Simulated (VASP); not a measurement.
# GePd (Pm-3m) in VASP: notebook

The runs below take GePd through single point, relaxation of cell and atoms, with r2SCAN.

Program: VASP 6.6.1. These are calculated values, not measurements. Logs are shortened: lines on timing, memory, paths and dates and some standing lists are left out, and cuts for length are marked.

### 1 The cell of the first run

Symmetry: Pm-3m, No. 221, cubic system. Conventional cell: a = 3.138 Å, b = 3.138 Å, c = 3.138 Å, α = 90.00°, β = 90.00°, γ = 90.00°. Within 3.6 Å of Ge (site symmetry m-3m) lie 8 Pd at 2.72 Å and 6 Ge at 3.14 Å. Within 3.6 Å of Pd (site symmetry m-3m) lie 8 Ge at 2.72 Å and 6 Pd at 3.14 Å.

### 2 Single point, r2SCAN

The input, POSCAR:

```
GePd
1.0
    3.1380030529      0.0000000000      0.0000000000
    0.0000000000      3.1380030529      0.0000000000
    0.0000000000      0.0000000000      3.1380030529
Ge Pd
1 1
Direct
    0.0000000000      0.0000000000      0.0000000000
    0.5000000000      0.5000000000      0.5000000000
```

The input, INCAR.step1:

```
PREC = Accurate
ENCUT = 550
ISMEAR = -1
SIGMA = 0.1
LREAL = False
LASPH = True
NELM = 120
NBANDS = 19
GGA = PE
ALGO = Normal
EDIFF = 1E-5
LWAVE = True
LCHARG = False
GGA_COMPAT = False
```

The input, INCAR.step2:

```
PREC = Accurate
ENCUT = 550
EDIFF = 1E-6
ISMEAR = -1
SIGMA = 0.1
LREAL = False
LASPH = True
NELM = 120
ALGO = Normal
ISIF = 2
LWAVE = False
LCHARG = True
METAGGA = R2SCAN
LMIXTAU = True
LELF = True
LVHAR = True
NBANDS = 19
ISTART = 1
GGA_COMPAT = False
```

The input, KPOINTS:

```
Automatic mesh
0
Gamma
  6 6 6
```

Potentials or basis: VASP PAW PBE potentials, release 64 (Ge_d, Pd).

Command:

```sh
$ cat potpaw_PBE.64/Ge_d/POTCAR potpaw_PBE.64/Pd/POTCAR > POTCAR
$ cp INCAR.step1 INCAR
$ mpirun -np 1 vasp_std > vasp.out
$ cp INCAR.step2 INCAR
$ mpirun -np 1 vasp_std > vasp.out
```

OUTCAR:

```text
PREC = Accurate
   ENCUT = 550
   EDIFF = 1E-6
   ISMEAR = -1
   LREAL = False
   LASPH = True
   NELM = 120
   ISIF = 2
   METAGGA = R2SCAN
   ISTART = 1

 ion  position               nearest neighbor table
   1  0.000  0.000  0.000-   2 2.72   2 2.72   2 2.72   2 2.72   2 2.72   2 2.72   2 2.72   2 2.72

   2  0.500  0.500  0.500-   1 2.72   1 2.72   1 2.72   1 2.72   1 2.72   1 2.72   1 2.72   1 2.72

  LATTYP: Found a simple cubic cell.
 ALAT       =     3.1380030529

  Lattice vectors:

 A1 = (   3.1380030529,   0.0000000000,   0.0000000000)
 A2 = (   0.0000000000,   3.1380030529,   0.0000000000)
 A3 = (   0.0000000000,   0.0000000000,   3.1380030529)

Analysis of symmetry for initial positions (statically):
=====================================================================
 Subroutine PRICEL returns:
 Original cell was already a primitive cell.

 Routine SETGRP: Setting up the symmetry group for a
 simple cubic supercell.

 Subroutine GETGRP returns: Found 48 space group operations
 (whereof 48 operations were pure point group operations)
 out of a pool of 48 trial point group operations.

The static configuration has the point symmetry O_h .

Analysis of symmetry for dynamics (positions and initial velocities):
=====================================================================
 Subroutine PRICEL returns:
 Original cell was already a primitive cell.

 Routine SETGRP: Setting up the symmetry group for a
 simple cubic supercell.

 Subroutine GETGRP returns: Found 48 space group operations
 (whereof 48 operations were pure point group operations)
 out of a pool of 48 trial point group operations.

The dynamic configuration has the point symmetry O_h .

 Subroutine INISYM returns: Found 48 space group operations
 (whereof 48 operations are pure point group operations),
 and found     1 'primitive' translations

----------------------------------------------------------------------------------------

                                     Primitive cell

  volume of cell :      30.9001

  direct lattice vectors                    reciprocal lattice vectors
[... 71 lines left out ...]
   NGXF,Y,Z  is equivalent  to a cutoff of  25.43, 25.43, 25.43 a.u.
 SYSTEM =  unknown system
   PREC   = accura    normal or accurate (medium, high low for compatibility)
   ISTART =      1    job   : 0-new  1-cont  2-samecut
   ICHARG =      0    charge: 1-file 2-atom 10-const
   ISPIN  =      1    spin polarized calculation?
   LNONCOLLINEAR =      F non collinear calculations
   LSORBIT =      F    spin-orbit coupling
   LASPH  =      T    aspherical Exc in radial PAW
   ENCUT  =  550.0 eV  40.42 Ry    6.36 a.u.   6.00  6.00  6.00*2*pi/ulx,y,z
   NELM   =    120;   NELMIN=  2; NELMDL=  0     # of ELM steps
   EDIFF  = 0.1E-05   stopping-criterion for ELM
   LREAL  =      F    real-space projection
   EDIFFG = 0.1E-04   stopping-criterion for IOM
   NSW    =      0    number of steps for IOM
   IBRION =     -1    ionic relax: 0-MD 1-quasi-New 2-CG
   NFREE  =      0    steps in history (QN), initial steepest desc. (CG)
   ISIF   =      2    stress and relaxation
   ISYM   =      2    0-nonsym 1-usesym 2-fastsym
   POTIM  = 0.5000    time-step for ionic-motion
   TEBEG  =    0.0;   TEEND  =   0.0 temperature during run
   PSTRESS=    0.0 pullay stress
   NELECT =      24.0000    total number of electrons
   NUPDOWN=      -1.0000    fix difference up-down
   EMIN   =  10.00;   EMAX   =-10.00  energy-range for DOS
   EFERMI =   0.00;   METHOD = LEGACY
   ISMEAR =    -1;   SIGMA  =   0.10  broadening in eV -4-tet -1-fermi 0-gaus
   EFERMI_NEDOS =   21; number of points for ismear=-14 and -15
   IALGO  =     38    algorithm
   IMIX   =      4    mixing-type and parameters
     AMIX     =   0.40;   BMIX     =  1.00
     AMIX_MAG =   1.60;   BMIX_MAG =  1.00
  volume/ion in A,a.u.               =      15.45       104.26
  Fermi-wavevector in a.u.,A,eV,Ry     =   1.504845  2.843745 30.811205  2.264560
  Thomas-Fermi vector in A             =   2.615772
   LORBIT       =      0    0 simple, 1 ext, 2 COOP (PROOUT), +10 PAW based schemes
   METAGGA = R2SCAN    functional components
   LHFCALC =     F    Hartree Fock is set to
   AEXX    =    0.0000 exact exchange contribution
   IVDW    =     0    specifies the selected vdW correction
   LEPSILON=     F    determine dielectric tensor
   LRPA    =     F    only Hartree local field effects (RPA)
 non-spin polarized calculation
  energy-cutoff  :      550.00
  volume of cell :       30.90
 maximum number of plane-waves:       931
   NGX = 13   NGY = 13   NGZ = 13

 number of electron      24.0000036 magnetization

 Free energy of the ion-electron system (eV)
  ---------------------------------------------------
  ext. energy  EPLUGINS =         0.00000000
  ---------------------------------------------------
  free energy    TOTEN  =       -37.11542452 eV

  energy without entropy =      -37.07392470  energy(sigma->0) =      -37.09467461

 E-fermi :   9.4924     XC(G=0): -13.8008

 val. band max:        9.4568244073   @ k =   0.3333   0.3333   0.1667
 cond. band min:       9.6710889107   @ k =   0.1667   0.0000   0.0000
 fundamental gap:      0.2142645034
 Fermi energy:         9.4923590925

 k-point     1 :       0.0000    0.0000    0.0000
  band No.  band energies     occupation
      1     -16.2417      2.00000
      2     -16.2417      2.00000
      3     -16.1825      2.00000
      4     -16.1825      2.00000
      5     -16.1825      2.00000
      6      -3.4866      2.00000
[... 417 lines left out ...]
      6       3.1938      2.00000
[... 11 lines left out ...]
     18      17.3224      0.00000
     19      31.5250      0.00000

------------------------ aborting loop because EDIFF is reached ----------------------------------------

  FORCE on cell =-STRESS in cart. coord.  units (eV):
  Direction    XX          YY          ZZ          XY          YZ          ZX
  --------------------------------------------------------------------------------------
  -------------------------------------------------------------------------------------
  Total        0.0352031      0.0352031      0.0352031     -0.0000000      0.0000000     -0.0000000
  in kB        1.8252883      1.8252883      1.8252883     -0.0000000      0.0000000     -0.0000000
  external PRESSURE =       1.8252883 kB  Pullay stress =       0.0000000 kB

 VOLUME and BASIS-vectors are now :
 -----------------------------------------------------------------------------
  energy-cutoff  :      550.00
  volume of cell :       30.90
      direct lattice vectors                 reciprocal lattice vectors
     3.138003053  0.000000000  0.000000000     0.318674005  0.000000000  0.000000000
     0.000000000  3.138003053  0.000000000     0.000000000  0.318674005  0.000000000
     0.000000000  0.000000000  3.138003053     0.000000000  0.000000000  0.318674005

 POSITION                                       TOTAL-FORCE (eV/Angst)
 -----------------------------------------------------------------------------------
      0.00000      0.00000      0.00000         0.000000      0.000000      0.000000
      1.56900      1.56900      1.56900         0.000000      0.000000      0.000000
 -----------------------------------------------------------------------------------
    total drift:                                0.000000      0.000000     -0.000000

  FREE ENERGIE OF THE ION-ELECTRON SYSTEM (eV)
  ---------------------------------------------------
  free  energy   TOTEN  =       -37.1154245227 eV

  energy  without entropy=      -37.0739247027  energy(sigma->0) =      -37.09467461
```

Run time: 40 s. Hardware: 1 thread of Intel Xeon (Emerald Rapids), shared host; peak memory 0.15 GiB.

What came out:

- Free energy: -37.1154 eV
- Pressure: 0.2 GPa
- Band gap on the k mesh: zero (bands 12 and 13 overlap by 4.43 eV)

Caveat: the PAW data sets were made with another functional, which shifts forces and pressure a little.

### 3 Relaxation of cell and atoms, r2SCAN

This run uses another cell than the first one, of 14.24 Å³/atom.

The input, POSCAR:

```
GePd
1.0
    3.0538140000      0.0000000000      0.0000000000
    0.0000000000      3.0538140000      0.0000000000
    0.0000000000      0.0000000000      3.0538140000
Ge Pd
1 1
Direct
    0.0000000000      0.0000000000      0.0000000000
    0.5000000000      0.5000000000      0.5000000000
```

The input, INCAR.step1:

```
PREC = Accurate
ENCUT = 550
ISMEAR = -1
SIGMA = 0.1
LREAL = F
LASPH = T
NELM = 120
GGA = PE
ALGO = Normal
EDIFF = 1E-5
LWAVE = T
LCHARG = F
GGA_COMPAT = F
IBRION = 2
ISIF = 3
EDIFFG = -0.005
NELMIN = 4
NSW = 100
```

The input, INCAR.step2:

```
PREC = Accurate
ENCUT = 550
EDIFF = 1E-7
ISMEAR = -1
SIGMA = 0.1
LREAL = F
LASPH = T
NELM = 120
ALGO = Normal
ISIF = 3
LWAVE = F
LCHARG = F
METAGGA = R2SCAN
LMIXTAU = T
IBRION = 2
NSW = 60
EDIFFG = -0.01
ISTART = 1
GGA_COMPAT = F
NELMIN = 4
```

KPOINTS is that of step 2.

Potentials or basis: VASP PAW PBE potentials, release 64 (Ge_d, Pd).

Command:

```sh
$ cat potpaw_PBE.64/Ge_d/POTCAR potpaw_PBE.64/Pd/POTCAR > POTCAR
$ cp INCAR.step1 INCAR
$ mpirun -np 1 vasp_std > vasp.out
$ cp INCAR.step2 INCAR
$ mpirun -np 1 vasp_std > vasp.out
```

Wall time 2.3 min (1 thread of Intel Xeon (Emerald Rapids), shared host); peak memory 0.16 GiB.

The run converged. Its results:

| Item | Value |
| --- | --- |
| Free energy | -37.1143 eV |
| Relaxed volume | 15.46 Å³/atom |
| Relaxed cell | a = 3.139 Å, b = 3.139 Å, c = 3.139 Å, α = 90.00°, β = 90.00°, γ = 90.00° |
| Space group after relaxing (to 0.1 Å) | Pm-3m (No. 221) |
| Energy gained by relaxing | 48.1 meV/atom |
| Ionic steps | 4 |
| Pressure after relaxing | 0.1 GPa |
| Band gap on the k mesh | zero (bands 12 and 13 overlap by 4.43 eV) |

Step by step:
| step | energy change (eV) | largest force (eV/Å) | pressure (GPa) | volume (Å³) |
| --- | --- | --- | --- | --- |
| 1 | 0.0000 | 0.0000 | 13.92 | 28.48 |
| 2 | -0.0017 | 0.0000 | -9.32 | 33.89 |
| 3 | -0.0962 | 0.0000 | -0.13 | 30.97 |
| 4 | -0.0963 | 0.0000 | 0.08 | 30.92 |

Final structure:
```cif
data_structure
_symmetry_space_group_name_H-M 'P 1'
_symmetry_Int_Tables_number 1
_cell_length_a 3.1387
_cell_length_b 3.1387
_cell_length_c 3.1387
_cell_angle_alpha 90.000
_cell_angle_beta 90.000
_cell_angle_gamma 90.000
_cell_volume 30.92
loop_
_atom_site_label
_atom_site_type_symbol
_atom_site_fract_x
_atom_site_fract_y
_atom_site_fract_z
_atom_site_occupancy
Ge1 Ge 0.00000 0.00000 0.00000 1
Pd1 Pd 0.50000 0.50000 0.50000 1
```

Levels at points of the mesh, in eV from the Fermi level:
| k point | band 10 | band 11 | band 12 | band 13 | band 14 | band 15 |
| --- | --- | --- | --- | --- | --- | --- |
| (0.00, 0.00, 0.00) | -2.60 | -2.60 | 2.28 | 2.28 | 2.28 | 7.28 |
| (0.50, 0.00, 0.00) | -3.92 | -2.53 | -1.33 | 6.73 | 6.73 | 8.33 |
| (0.50, 0.50, 0.00) | -3.30 | -3.30 | -1.84 | -0.42 | 2.46 | 5.73 |
| (0.50, 0.50, 0.50) | -1.79 | -1.79 | 3.23 | 3.23 | 3.23 | 3.33 |

Caveat: the PAW data sets were made with another functional, which shifts forces and pressure a little.

### 4 Relaxation of cell and atoms, r2SCAN

This run uses another cell than the first one, of 14.24 Å³/atom.

POSCAR is that of step 3.

The input, INCAR.step1:

```
SYSTEM = GePd
PREC = Accurate
ENCUT = 550
ISMEAR = -1
SIGMA = 0.1
LREAL = .False.
LASPH = .True.
NELM = 120
GGA = PE
ALGO = Normal
EDIFF = 1E-5
LWAVE = .True.
LCHARG = .False.
GGA_COMPAT = .False.
IBRION = 2
ISIF = 3
EDIFFG = -0.005
NELMIN = 4
NSW = 100
```

The input, INCAR.step2:

```
SYSTEM = GePd
PREC = Accurate
ENCUT = 550
EDIFF = 1E-7
ISMEAR = -1
SIGMA = 0.1
LREAL = .False.
LASPH = .True.
NELM = 120
ALGO = Normal
ISIF = 3
LWAVE = .False.
LCHARG = .False.
METAGGA = R2SCAN
LMIXTAU = .True.
IBRION = 2
NSW = 60
EDIFFG = -0.01
ISTART = 1
GGA_COMPAT = .False.
NELMIN = 4
```

The input, KPOINTS:

```
Automatic mesh
0
Gamma
  6 6 6
  0 0 0
```

Potentials or basis: VASP PAW PBE potentials, release 64 (Ge_d, Pd).

Command:

```sh
$ cat potpaw_PBE.64/Ge_d/POTCAR potpaw_PBE.64/Pd/POTCAR > POTCAR
$ cp INCAR.step1 INCAR
$ mpirun -np 1 vasp_std > vasp.out
$ cp INCAR.step2 INCAR
$ mpirun -np 1 vasp_std > vasp.out
```

OUTCAR:

```text
SYSTEM = GePd
   PREC = Accurate
   ENCUT = 550
   EDIFF = 1E-7
   ISMEAR = -1
   LREAL = .False.
   LASPH = .True.
   NELM = 120
   ISIF = 3
   METAGGA = R2SCAN
   IBRION = 2
   NSW = 60
   EDIFFG = -0.01
   ISTART = 1
   NELMIN = 4

 ion  position               nearest neighbor table
   1  0.000  0.000  0.000-   2 2.64   2 2.64   2 2.64   2 2.64   2 2.64   2 2.64   2 2.64   2 2.64

   2  0.500  0.500  0.500-   1 2.64   1 2.64   1 2.64   1 2.64   1 2.64   1 2.64   1 2.64   1 2.64

  LATTYP: Found a simple cubic cell.
 ALAT       =     3.0538140000

  Lattice vectors:

 A1 = (   3.0538140000,   0.0000000000,   0.0000000000)
 A2 = (   0.0000000000,   3.0538140000,   0.0000000000)
 A3 = (   0.0000000000,   0.0000000000,   3.0538140000)

Analysis of symmetry for initial positions (statically):
[... 172 lines left out ...]

 val. band max:       10.6187524388   @ k =   0.5000   0.5000   0.0000
 cond. band min:      10.9573358281   @ k =   0.1667   0.0000   0.0000
 fundamental gap:      0.3385833893
 Fermi energy:        10.9158583735

 k-point     1 :       0.0000    0.0000    0.0000
  band No.  band energies     occupation
      1     -15.0970      2.00000
      2     -15.0970      2.00000
      3     -15.0179      2.00000
      4     -15.0179      2.00000
      5     -15.0179      2.00000
      6      -3.0045      2.00000
[... 476 lines left out ...]
--------------------------------------- Ionic step        4  -------------------------------------------

 number of electron      24.0000036 magnetization

 Free energy of the ion-electron system (eV)
  ---------------------------------------------------
  ext. energy  EPLUGINS =         0.00000000
  ---------------------------------------------------
  free energy    TOTEN  =       -37.11428929 eV

  energy without entropy =      -37.07268452  energy(sigma->0) =      -37.09348690

 E-fermi :   9.4821     XC(G=0): -13.7965

 val. band max:        9.4456635024   @ k =   0.3333   0.3333   0.1667
 cond. band min:       9.6615710036   @ k =   0.1667   0.0000   0.0000
 fundamental gap:      0.2159075012
 Fermi energy:         9.4820637300

 k-point     1 :       0.0000    0.0000    0.0000
  band No.  band energies     occupation
      1     -16.2508      2.00000
      2     -16.2508      2.00000
      3     -16.1917      2.00000
      4     -16.1917      2.00000
      5     -16.1917      2.00000
      6      -3.4903      2.00000
[... 398 lines left out ...]
  FREE ENERGIE OF THE ION-ELECTRON SYSTEM (eV)
  ---------------------------------------------------
  free  energy   TOTEN  =       -37.1142892885 eV

  energy  without entropy=      -37.0726845212  energy(sigma->0) =      -37.09348690

 reached required accuracy - stopping structural energy minimisation
```

It took 3.6 min on 1 thread of Intel Xeon (Emerald Rapids), shared host; peak memory 0.15 GiB.

What came out:

```yaml
Free_energy: -37.1143 eV
Relaxed_volume: 15.46 Å³/atom
Relaxed_cell: a = 3.139 Å, b = 3.139 Å, c = 3.139 Å, α = 90.00°, β = 90.00°, γ = 90.00°
Space_group_after_relaxing_to_0.1_Å: Pm-3m (No. 221)
Energy_gained_by_relaxing: 48.1 meV/atom
Ionic_steps: 4
Pressure_after_relaxing: 0.1 GPa
Band_gap_on_the_k_mesh: zero (bands 12 and 13 overlap by 4.43 eV)
```

The path:
```
step  energy change (eV)  largest force (eV/Å)  pressure (GPa)  volume (Å³)
   1              0.0000                0.0000           13.92        28.48
   2             -0.0017                0.0000           -9.32        33.89
   3             -0.0962                0.0000           -0.13        30.97
   4             -0.0963                0.0000            0.08        30.92
```

Final structure:
```
Ge Pd
1.0
     3.13866    0.00000    0.00000
     0.00000    3.13866    0.00000
     0.00000    0.00000    3.13866
Ge Pd
1 1
Direct
  0.00000 0.00000 0.00000
  0.50000 0.50000 0.50000
```

Caveat: the PAW data sets were made with another functional, which shifts forces and pressure a little.

The gap in the log of VASP goes by the Fermi energy; the results here count the filled bands.